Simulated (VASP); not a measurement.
A 63-atom supercell of SiC (zinc blende) holds Si vacancy in charge state +2. Two spin states are compared, each at its own PBE geometry: 0 μB (run without spin polarisation) and a total moment held at 2 μB. The numbers are results of HSE06 screened hybrid, VASP's PBE PAW potentials (set 64) (plane waves; VASP), not measurements. Run with PREC = Normal, LREAL = Auto, ISYM = 0, NELECT = 250.0, EDIFF = 1E-5, 400 eV cut-off, 1×1×1 Γ-centred mesh, Gaussian smearing of 0.050 eV, potentials Si C.

The cell is charged, with a uniform compensating background. The supercell is sampled at Γ alone, which is coarse: total energies, pressure and levels can be off, energies of defects by several tenths of an eV.

Task: Which spin state lies lower, and by how much?

Result: The state with 0 μB lies lower, by 0.67 eV.

The cell is a supercell with a defect, built from SiC (zinc blende). The cell's shape and the atoms' positions come from PBE; the HSE06 energies are single points there, without further relaxation.
